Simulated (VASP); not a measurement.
Data:

```
CELL_PARAMETERS angstrom
      1.65034    -5.31600     0.00000
      1.65034     5.31600     0.00000
      0.00000     0.00000     4.46583
ATOMIC_POSITIONS crystal
  P  0.90080 0.09920 0.08597
  P  0.59920 0.40080 0.58597
  P  0.09920 0.90080 0.91403
  P  0.40080 0.59920 0.41403
```

Method: r2SCAN+rVV10, VASP's PBE PAW potentials (set 64) (plane waves; VASP). Numerical set-up: 400 eV cut-off, 11×11×8 Γ-centred mesh, tetrahedra with Blöchl corrections, potentials P.

Question: Tabulate the total density of states (states/eV per cell) against energy (eV; zero at the valence-band maximum or, without a gap, the Fermi level).

Answer: 
```
E (eV) | DOS (states/eV)
    -9.90 | ####### 0.88
    -9.70 | ###### 0.79
    -9.60 | ###### 0.76
    -9.39 | ##### 0.70
    -9.19 | ##### 0.64
    -9.09 | ##### 0.62
    -8.88 | #### 0.57
    -8.68 | #### 0.53
    -8.58 | #### 0.52
    -8.37 | #### 0.49
    -8.17 | #### 0.46
    -8.07 | #### 0.45
    -7.86 | #### 0.47
    -7.66 | #### 0.47
    -7.56 | #### 0.46
    -7.35 | ##### 0.69
    -7.15 | ######## 1.08
    -7.05 | ######### 1.16
    -6.84 | ############ 1.60
    -6.64 | ################# 2.17
    -6.54 | ################# 2.21
    -6.33 | ################### 2.40
    -6.23 | ###################### 2.88
    -6.03 | ################## 2.38
    -5.82 | ############## 1.82
    -5.72 | ############ 1.53
    -5.52 | ########### 1.44
    -5.31 | ########### 1.36
    -5.21 | ########### 1.43
    -5.01 | ############# 1.62
    -4.80 | ################# 2.19
    -4.70 | #################### 2.61
    -4.50 | #################### 2.55
    -4.30 | ################## 2.31
    -4.19 | ##################### 2.69
    -3.99 | ######################### 3.20
    -3.79 | ################# 2.16
    -3.68 | ############### 1.96
    -3.48 | ########## 1.33
    -3.28 | ############ 1.49
    -3.17 | ############# 1.61
    -2.97 | ############# 1.67
    -2.77 | ############## 1.76
    -2.66 | ############### 1.94
    -2.46 | ################ 2.10
    -2.26 | ################### 2.48
    -2.15 | ####################### 3.02
    -1.95 | ##################### 2.67
    -1.75 | ################# 2.14
    -1.65 | ############# 1.73
    -1.44 | ######### 1.13
    -1.24 | ###### 0.72
    -1.14 | ### 0.44
    -0.93 | ## 0.25
    -0.73 | # 0.18
    -0.63 | # 0.15
    -0.42 | # 0.08
    -0.22 |  0.04
    -0.12 |  0.01
     0.09 |  0.00
     0.19 |  0.03
     0.39 | ## 0.29
     0.60 | ########### 1.39
     0.70 | ############ 1.53
     0.90 | ############## 1.81
     1.11 | ############# 1.70
     1.21 | ############## 1.75
     1.41 | ################ 2.08
     1.62 | ####################### 2.97
     1.72 | ######################### 3.21
     1.92 | ########################## 3.39
     2.13 | ############################## 3.86
     2.23 | ############################# 3.76
     2.43 | ###################### 2.80
     2.64 | ######################### 3.16
     2.74 | ######################## 3.09
     2.94 | ################## 2.34
     3.15 | ################## 2.27
     3.25 | ################# 2.18
     3.45 | ############# 1.61
```
Within 2 eV below the valence-band maximum the largest weight inside VASP's projection spheres is P p.

The structure comes from a measured P entry (Cmce) of the Crystallography Open Database, whose conditions weren't checked. It was relaxed first.
